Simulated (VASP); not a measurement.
A VASP calculation is set up with these files.

**KPOINTS**
```
Automatic mesh
0
Gamma
7 7 7
0 0 0
```

### INCAR
```
# general
SYSTEM  = AlAs
PREC    = Accurate
ENCUT   = 520   # plane-wave cut-off (eV)
LREAL   = .False.   # projection in real space or not
LASPH   = .True.

# electronic loop
EDIFF   = 1E-6   # SCF stop (eV)
NELM    = 100   # most electronic steps
ALGO    = Normal
LMAXMIX = 4
LMIXTAU = .True.

# smearing
ISMEAR  = 0
SIGMA   = 0.05

# functional
METAGGA = R2SCAN

# ions
IBRION  = 2   # conjugate gradients
NSW     = 60   # most ionic steps
ISIF    = 3   # ions, shape and volume
EDIFFG  = -0.01   # ionic stop

# output
LWAVE   = .False.
LCHARG  = .False.
```

POSCAR:
```
AlAs
1
    0.0000000000     2.8300000000     2.8300000000
    2.8300000000     0.0000000000     2.8300000000
    2.8300000000     2.8300000000     0.0000000000
Al As
1 1
Direct
  0.0000000000   0.0000000000   0.0000000000
  0.2500000000   0.2500000000   0.2500000000
```

POTCAR, in this order: Al As (PBE.64 set). Program: vasp_std.

Question: Translate this r2SCAN calculation to the unnamed code.

Answer: One equivalent input (not run):
Unnamed-code input:
```yaml
crystal:
  lattice:
    - [0.0000000, 2.8300000, 2.8300000]
    - [2.8300000, 0.0000000, 2.8300000]
    - [2.8300000, 2.8300000, 0.0000000]
  atoms:
    - { symbol: Al, position: [0.0000000, 0.0000000, 0.0000000] }
    - { symbol: As, position: [0.2500000, 0.2500000, 0.2500000] }
kpoints:
  mp_grid: { grid: [7, 7, 7] }
hamiltonian:
  xc: r2scan
  pseudopotentials: { kind: paw }
scf:
  occupations: { method: gaussian, width: 0.05 }
  max_iter: 100
relax:
  max_steps: 60
  f_tol: 0.01
  cell: {}
output: { forces: true, stress: true, eigenvalues: true }
```
What does not carry over: each code has its own PAW files, so the cut-off isn't converted (ENCUT is set for VASP's; basis.ecutwfc is left out, and the unnamed code then takes the one that its files recommend); the unnamed code stops its SCF on the density residual and VASP on the energy change (EDIFF).

The compound is AlAs in the zinc blende structure. This run relaxes it. Symmetry was kept, so distortions that lower it aren't found.
